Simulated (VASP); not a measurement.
# ThAs2 (P1) in VASP: single point with LDA

Aim: the single point of ThAs2 with LDA.

Program: VASP 6.6.1. These are calculated values, not measurements. Logs are shortened: lines on timing, memory, paths and dates and some standing lists are left out, and cuts for length are marked.

### Step 1. The structure

The typed cell holds 6 atoms: a = 4.089 Å, b = 3.955 Å, c = 8.519 Å, α = 91.14°, β = 89.34°, γ = 90.75°.

The cell was built by a generator and needn't be a form met in nature.

### Step 2. Single point, LDA

INCAR reads:

```
PREC = Accurate
ENCUT = 520
EDIFF = 1E-6
ISMEAR = -1
SIGMA = 0.1
LREAL = False
LASPH = True
NELM = 100
ALGO = Normal
ISIF = 2
LWAVE = False
LCHARG = True
GGA = CA
LELF = True
LVHAR = True
NBANDS = 31
```

KPOINTS reads:

```
Automatic mesh
0
Gamma
  5 5 2
  0.5 0 0.5
```

POSCAR reads:

```
ThAs2
1.0
    4.0893121100     -0.0262761600      0.0232941100
   -0.0262761600      3.9547417500     -0.0398272200
    0.0488846500     -0.0835837300      8.5186105200
As Th
4 2
Direct
    0.0045110000      0.0070880000      0.9930630000
    0.4928590000      0.4911020000      0.0077340000
    0.4842660000      0.0077190000      0.6376360000
    0.0199920000      0.4956930000      0.3570830000
    0.5082830000      0.0033850000      0.2843340000
    0.9874630000      0.4989640000      0.7215180000
```

Potentials or basis: VASP PAW LDA potentials, release 64 (As, Th).

Started as:

```sh
> cat potpaw_LDA.64/As/POTCAR potpaw_LDA.64/Th/POTCAR > POTCAR
> mpirun -np 1 vasp_std > vasp.out
```

OUTCAR:

```text
PREC = Accurate
   ENCUT = 520
   EDIFF = 1E-6
   ISMEAR = -1
   LREAL = False
   LASPH = True
   NELM = 100
   ISIF = 2
   GGA = CA

 ion  position               nearest neighbor table
   1  0.005  0.007  0.993-   2 2.75   2 2.85   2 2.88   2 2.91   6 3.03   6 3.05   5 3.19   5 3.24

   2  0.493  0.491  0.008-   1 2.75   1 2.85   1 2.88   1 2.91   5 3.08   5 3.08   6 3.15   6 3.22

   3  0.484  0.008  0.638-   6 2.90   6 2.90   6 2.93   6 3.00   5 3.01
   4  0.020  0.496  0.357-   5 2.86   5 2.88   5 2.90   5 3.00   6 3.11
   5  0.508  0.003  0.284-   4 2.86   4 2.88   4 2.90   4 3.00   3 3.01   2 3.08   2 3.08   1 3.19
                             1 3.24
   6  0.987  0.499  0.722-   3 2.90   3 2.90   3 2.93   3 3.00   1 3.03   1 3.05   4 3.11   2 3.15
                             2 3.22

  LATTYP: Found a triclinic cell.
 ALAT       =     3.9550295768
 B/A-ratio  =     2.9100053531
 C/A-ratio  =     1.0339904653
 COS(alpha) =     0.0005110851
 COS(beta)  =     0.0131257133
 COS(gamma) =     0.6725404828

  Lattice vectors:

 A1 = (   0.0262761600,  -3.9547417500,   0.0398272200)
 A2 = (   0.0036676700,  -7.8258997700,  -8.4389560800)
 A3 = (   4.0893121100,  -0.0262761600,   0.0232941100)

Analysis of symmetry for initial positions (statically):
=====================================================================
 Subroutine PRICEL returns:
 Original cell was already a primitive cell.

 Routine SETGRP: Setting up the symmetry group for a
 triclinic supercell.

 Subroutine GETGRP returns: Found  1 space group operations
 (whereof  1 operations were pure point group operations)
 out of a pool of  2 trial point group operations.

The static configuration has the point symmetry C_1 .

Analysis of symmetry for dynamics (positions and initial velocities):
=====================================================================
 Subroutine PRICEL returns:
 Original cell was already a primitive cell.

 Routine SETGRP: Setting up the symmetry group for a
 triclinic supercell.

 Subroutine GETGRP returns: Found  1 space group operations
 (whereof  1 operations were pure point group operations)
 out of a pool of  2 trial point group operations.

The dynamic configuration has the point symmetry C_1 .

 Subroutine INISYM returns: Found  1 space group operations
 (whereof  1 operations are pure point group operations),
 and found     1 'primitive' translations

----------------------------------------------------------------------------------------

                                     Primitive cell

  volume of cell :     137.7406

  direct lattice vectors                    reciprocal lattice vectors
     4.089312110 -0.026276160  0.023294110     0.244558162  0.001610923 -0.001387608
    -0.026276160  3.954741750 -0.039827220     0.001610923  0.252896611  0.002472151
     0.048884650 -0.083583730  8.518610520    -0.000661212  0.001177967  0.117405389

  length of vectors
     4.089462872  3.955029577  8.519160824     0.244567404  0.252913825  0.117413160

  position of ions in fractional coordinates (direct lattice)
     0.004511000  0.007088000  0.993063000
     0.492859000  0.491102000  0.007734000
     0.484266000  0.007719000  0.637636000
     0.019992000  0.495693000  0.357083000
     0.508283000  0.003385000  0.284334000
     0.987463000  0.498964000  0.721518000

  ion indices of the primitive-cell ions
   primitive index   ion index
                 1           1
                 2           2
                 3           3
                 4           4
                 5           5
                 6           6

----------------------------------------------------------------------------------------

 KPOINTS: Automatic mesh

Automatic generation of k-mesh.
 Grid dimensions read from file:
 generate k-points for:    5    5    2

 Generating k-lattice:

  Cartesian coordinates                     Fractional coordinates (reciprocal lattice)
     0.048911632  0.000322185 -0.000277522     0.200000000  0.000000000 -0.000000000
     0.000322185  0.050579322  0.000494430    -0.000000000  0.200000000  0.000000000
    -0.000330606  0.000588984  0.058702695    -0.000000000 -0.000000000  0.500000000

  Length of vectors
     0.048913481  0.050582765  0.058706580

  Shift w.r.t. Gamma in fractional coordinates (k-lattice)
     0.500000000  0.000000000  0.500000000

 Subroutine IBZKPT returns following result:
 ===========================================

 Found     25 irreducible k-points:

 Following reciprocal coordinates:
            Coordinates               Weight
  0.100000  0.000000  0.250000      2.000000
  0.300000  0.000000  0.250000      2.000000
  0.500000  0.000000  0.250000      2.000000
 -0.300000 -0.000000  0.250000      2.000000
 -0.100000  0.000000  0.250000      2.000000
  0.100000  0.200000  0.250000      2.000000
[... 16 lines left out ...]
  0.500000 -0.200000  0.250000      2.000000
 -0.300000 -0.200000  0.250000      2.000000
   k-points           NKPTS =     25   k-points in BZ     NKDIM =     25   number of bands    NBANDS=     31
   number of dos      NEDOS =    301   number of ions     NIONS =      6
   total plane-waves  NPLWV =  57600
   dimension x,y,z NGX =    30 NGY =   30 NGZ =   64
   dimension x,y,z NGXF=    60 NGYF=   60 NGZF=  128
   ions per type =               4   2
   NGX,Y,Z   is equivalent  to a cutoff of  12.20, 12.61, 12.49 a.u.
   NGXF,Y,Z  is equivalent  to a cutoff of  24.39, 25.22, 24.98 a.u.
 SYSTEM =  unknown system
   PREC   = accura    normal or accurate (medium, high low for compatibility)
   ISTART =      0    job   : 0-new  1-cont  2-samecut
   ICHARG =      2    charge: 1-file 2-atom 10-const
   ISPIN  =      1    spin polarized calculation?
   LNONCOLLINEAR =      F non collinear calculations
   LSORBIT =      F    spin-orbit coupling
   LASPH  =      T    aspherical Exc in radial PAW
   ENCUT  =  520.0 eV  38.22 Ry    6.18 a.u.   7.60  7.35 15.84*2*pi/ulx,y,z
   NELM   =    100;   NELMIN=  2; NELMDL= -5     # of ELM steps
   EDIFF  = 0.1E-05   stopping-criterion for ELM
   LREAL  =      F    real-space projection
   EDIFFG = 0.1E-04   stopping-criterion for IOM
   NSW    =      0    number of steps for IOM
   IBRION =     -1    ionic relax: 0-MD 1-quasi-New 2-CG
   NFREE  =      0    steps in history (QN), initial steepest desc. (CG)
   ISIF   =      2    stress and relaxation
   ISYM   =      2    0-nonsym 1-usesym 2-fastsym
   POTIM  = 0.5000    time-step for ionic-motion
   TEBEG  =    0.0;   TEEND  =   0.0 temperature during run
   PSTRESS=    0.0 pullay stress
   NELECT =      44.0000    total number of electrons
   NUPDOWN=      -1.0000    fix difference up-down
   EMIN   =  10.00;   EMAX   =-10.00  energy-range for DOS
   EFERMI =   0.00;   METHOD = LEGACY
   ISMEAR =    -1;   SIGMA  =   0.10  broadening in eV -4-tet -1-fermi 0-gaus
   EFERMI_NEDOS =   21; number of points for ismear=-14 and -15
   IALGO  =     38    algorithm
   IMIX   =      4    mixing-type and parameters
     AMIX     =   0.40;   BMIX     =  1.00
     AMIX_MAG =   1.60;   BMIX_MAG =  1.00
  volume/ion in A,a.u.               =      22.96       154.92
  Fermi-wavevector in a.u.,A,eV,Ry     =   1.119107  2.114806 17.039957  1.252401
  Thomas-Fermi vector in A             =   2.255744
   LORBIT       =      0    0 simple, 1 ext, 2 COOP (PROOUT), +10 PAW based schemes
   GGA     = CA    functional components
   LHFCALC =     F    Hartree Fock is set to
   AEXX    =    0.0000 exact exchange contribution
   IVDW    =     0    specifies the selected vdW correction
   LEPSILON=     F    determine dielectric tensor
   LRPA    =     F    only Hartree local field effects (RPA)
 non-spin polarized calculation
  energy-cutoff  :      520.00
  volume of cell :      137.74
 maximum number of plane-waves:      3730
   NGX = 15   NGY = 15   NGZ = 31

 number of electron      43.9999999 magnetization

 Free energy of the ion-electron system (eV)
  ---------------------------------------------------
  ext. energy  EPLUGINS =         0.00000000
  ---------------------------------------------------
  free energy    TOTEN  =       -44.25093573 eV

  energy without entropy =      -44.15165535  energy(sigma->0) =      -44.20129554

 E-fermi :   6.4458     XC(G=0): -10.9283

 val. band max:        6.4453911041   @ k =   0.1000  -0.2000   0.2500
 cond. band min:       6.4573715547   @ k =  -0.1000   0.2000   0.2500
 fundamental gap:      0.0119804506
 Fermi energy:         6.4457674057

 k-point     1 :       0.1000    0.0000    0.2500
  band No.  band energies     occupation
      1     -32.3750      2.00000
      2     -32.3157      2.00000
      3     -10.9111      2.00000
      4     -10.5878      2.00000
      5     -10.4385      2.00000
      6     -10.3905      2.00000
[... 23 lines left out ...]
     30       9.1155      0.00000
     31       9.2871      0.00000

 k-point     2 :       0.3000    0.0000    0.2500
  band No.  band energies     occupation
      1     -32.3654      2.00000
      2     -32.3062      2.00000
      3     -10.9122      2.00000
      4     -10.8601      2.00000
      5     -10.7007      2.00000
      6     -10.5307      2.00000
[... 23 lines left out ...]
     30       9.2051      0.00000
     31       9.4157      0.00000

 k-point     3 :       0.5000    0.0000    0.2500
  band No.  band energies     occupation
      1     -32.3595      2.00000
      2     -32.3002      2.00000
      3     -11.0920      2.00000
      4     -11.0753      2.00000
      5     -10.6212      2.00000
      6     -10.5700      2.00000
[... 703 lines left out ...]
     30       9.1583      0.00000
     31       9.3654      0.00000

 k-point    24 :      -0.3000   -0.2000    0.2500
  band No.  band energies     occupation
      1     -32.3566      2.00000
      2     -32.2973      2.00000
      3     -10.8250      2.00000
      4     -10.8093      2.00000
      5     -10.6490      2.00000
      6     -10.5405      2.00000
[... 23 lines left out ...]
     30       9.1766      0.00000
     31       9.2941      0.00000

 [... further k-points ...]

------------------------ aborting loop because EDIFF is reached ----------------------------------------

  FORCE on cell =-STRESS in cart. coord.  units (eV):
  Direction    XX          YY          ZZ          XY          YZ          ZX
  --------------------------------------------------------------------------------------
  -------------------------------------------------------------------------------------
  Total        0.1696758      2.9498475     -0.8697793      0.9817341      0.8553695     -0.8313447
  in kB        1.9736429     34.3121821    -10.1171417     11.4193833      9.9495288     -9.6700768
  external PRESSURE =       8.7228944 kB  Pullay stress =       0.0000000 kB

 VOLUME and BASIS-vectors are now :
 -----------------------------------------------------------------------------
  energy-cutoff  :      520.00
  volume of cell :      137.74
      direct lattice vectors                 reciprocal lattice vectors
     4.089312110 -0.026276160  0.023294110     0.244558162  0.001610923 -0.001387608
    -0.026276160  3.954741750 -0.039827220     0.001610923  0.252896611  0.002472151
     0.048884650 -0.083583730  8.518610520    -0.000661212  0.001177967  0.117405389

 POSITION                                       TOTAL-FORCE (eV/Angst)
 -----------------------------------------------------------------------------------
      0.06681     -0.05509      8.45934        -0.031713      0.058794      0.681116
      2.00293      1.92858      0.05780         0.028174     -0.014356     -0.549968
      2.01128     -0.03549      5.44275         0.213300     -0.322541     -0.067034
      0.08618      1.92997      3.02257        -0.505546      0.286829      0.449373
      2.09234     -0.02373      2.43384         0.288477     -0.258054     -0.225198
      4.06020      1.88702      6.14946         0.007308      0.249328     -0.288289
 -----------------------------------------------------------------------------------
    total drift:                               -0.000059     -0.000045     -0.000083

  FREE ENERGIE OF THE ION-ELECTRON SYSTEM (eV)
  ---------------------------------------------------
  free  energy   TOTEN  =       -44.2509357257 eV

  energy  without entropy=      -44.1516553452  energy(sigma->0) =      -44.20129554
```

Wall time 1.8 min (1 thread of AMD EPYC 7R13 (Zen 3), shared host); peak memory 0.22 GiB.

What came out:

```
Free energy            : -44.2509 eV
Pressure               : 0.9 GPa
Largest force          : 0.735 eV/Å
Band gap on the k mesh : none (metal or under the smearing width)
```

Forces in eV/Å, atoms in the order of the input:
```
As  -0.032  0.059  0.681
As   0.028 -0.014 -0.550
As   0.213 -0.323 -0.067
As  -0.506  0.287  0.449
Th   0.288 -0.258 -0.225
Th   0.007  0.249 -0.288
```

Caveat: the k mesh is coarse (spacing up to 0.37 Å⁻¹), so the values aren't converged; spin-orbit coupling is left out, which moves the levels of the heavy elements.
